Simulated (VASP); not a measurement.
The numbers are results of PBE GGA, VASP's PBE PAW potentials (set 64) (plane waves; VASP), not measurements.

The input files of a VASP run:

INCAR:
```
ALGO  =  Normal
EDIFF  =  1E-6
ENCUT  =  300
GGA  =  PE
ISIF  =  2
ISMEAR  =  -1
LASPH  =  .TRUE.
LCHARG  =  .FALSE.
LREAL  =  .FALSE.
LWAVE  =  .FALSE.
NELM  =  100
PREC  =  Accurate
SIGMA  =  0.1
SYSTEM  =  Be
```

File POSCAR:
```
Be
2.264780
  1.0000000000   0.0000000000   0.0000000000
 -0.5000000000   0.8660253976   0.0000000000
  0.0000000000   0.0000000000   1.5781223783
Be
2
direct
  0.3333330000   0.6666670000   0.7500000000
  0.6666670000   0.3333330000   0.2500000000
```

KPOINTS:
```
Automatic mesh
0
Gamma
17 17 9
0 0 0
```

POTCAR, in this order: Be (PBE.64 set). Program: vasp_std.

The resulting files:

File OSZICAR:
```
       N       E                     dE             d eps       ncg     rms          rms(c)
DAV:   1    -0.505190853882E+01   -0.50519E+01   -0.13237E+03  2088   0.351E+02
DAV:   2    -0.758283241353E+01   -0.25309E+01   -0.24527E+01  2988   0.391E+01
DAV:   3    -0.759309484063E+01   -0.10262E-01   -0.10260E-01  2496   0.254E+00
DAV:   4    -0.759310133572E+01   -0.64951E-05   -0.64941E-05  2964   0.640E-02
DAV:   5    -0.759310133903E+01   -0.33150E-08   -0.39981E-08  2472   0.609E-04    0.120E+00
DAV:   6    -0.754705982892E+01    0.46042E-01   -0.58200E-03  2268   0.101E+00    0.732E-01
DAV:   7    -0.752854719191E+01    0.18513E-01   -0.63684E-03  2226   0.105E+00    0.271E-02
DAV:   8    -0.752852722163E+01    0.19970E-04   -0.11323E-05  2862   0.364E-02    0.926E-03
DAV:   9    -0.752852638020E+01    0.84143E-06   -0.24932E-06  2556   0.183E-02
   1 F= -.75285264E+01 E0= -.75254608E+01  d E =-.613115E-02
```

**OUTCAR**
```
------------------------ aborting loop because EDIFF is reached ----------------------------------------
  FORCE on cell =-STRESS in cart. coord.  units (eV):
  Direction    XX          YY          ZZ          XY          YZ          ZX
  --------------------------------------------------------------------------------------
  Total        0.0449699      0.0449699     -0.1569005      0.0000000      0.0000000      0.0000000
  in kB        4.5381937      4.5381936    -15.8338170      0.0000000      0.0000000      0.0000000
  external PRESSURE =      -2.2524766 kB  Pullay stress =       0.0000000 kB
  volume of cell :       15.88
      direct lattice vectors                 reciprocal lattice vectors
     2.264780000  0.000000000  0.000000000     0.441543991  0.254925544  0.000000000
    -1.132390000  1.961357000  0.000000000     0.000000000  0.509851088  0.000000000
     0.000000000  0.000000000  3.574100000     0.000000000  0.000000000  0.279790717
 POSITION                                       TOTAL-FORCE (eV/Angst)
 -----------------------------------------------------------------------------------
     -0.00000      1.30757      2.68058         0.000000     -0.000000      0.000000
      1.13239      0.65379      0.89353        -0.000000      0.000000      0.000000
 -----------------------------------------------------------------------------------
    total drift:                                0.000001     -0.000000      0.000003
  FREE ENERGIE OF THE ION-ELECTRON SYSTEM (eV)
  ---------------------------------------------------
  free  energy   TOTEN  =        -7.5285263802 eV

  energy  without entropy=       -7.5223952285  energy(sigma->0) =       -7.52546080
```
(Selected blocks of OUTCAR.)

OUTCAR:
```
 val. band max:        6.9824506090   @ k =   0.2941   0.2353   0.0000

 cond. band min:       7.0746348332   @ k =   0.3529   0.0000   0.0000


 Fermi energy:         6.9877834746

 k-point     1 :       0.0000    0.0000    0.0000
  band No.  band energies     occupation
      1      -4.3364      2.00000
      2       2.5466      2.00000
      3       8.0541      0.00005
      4      22.9872      0.00000
      5      22.9872      0.00000
      6      25.8148      0.00000

 k-point     2 :       0.0588    0.0000    0.0000
  band No.  band energies     occupation
      1      -4.2369      2.00000
      2       2.6768      2.00000
      3       8.0846      0.00003
      4      22.1640      0.00000
      5      22.3725      0.00000
      6      25.8184      0.00000

 k-point     3 :       0.1176   -0.0000    0.0000
  band No.  band energies     occupation
      1      -3.9381      2.00000
      2       3.0671      2.00000
      3       8.1685      0.00001
      4      20.1956      0.00000
      5      21.1751      0.00000
      6      25.7371      0.00000

 k-point     4 :       0.1765    0.0000    0.0000
  band No.  band energies     occupation
      1      -3.4398      2.00000
      2       3.7159      2.00000
      3       8.2737      0.00001
      4      17.8358      0.00000
      5      19.9319      0.00000
      6      25.3130      0.00000

 k-point     5 :       0.2353   -0.0000    0.0000
  band No.  band energies     occupation
      1      -2.7421      2.00000
      2       4.6204      2.00000
      3       8.3028      0.00000
      4      15.5879      0.00000
      5      18.8139      0.00000
      6      23.4788      0.00000

 k-point     6 :       0.2941    0.0000    0.0000
  band No.  band energies     occupation
      1      -1.8475      2.00000
      2       5.7741      1.99999
      3       8.0087      0.00007
      4      13.8895      0.00000
      5      17.8843      0.00000
      6      20.9225      0.00000
...
```

Be is a metal here: the space between the printed valence band maximum and conduction band minimum comes from the finite k-mesh and is no band gap.

At this cut-off the stress carries a Pulay error, which pulls relaxed volumes low.

The structure comes from a computed database's Be entry; how it stands against other phases isn't given here. The cell was not relaxed at this level.
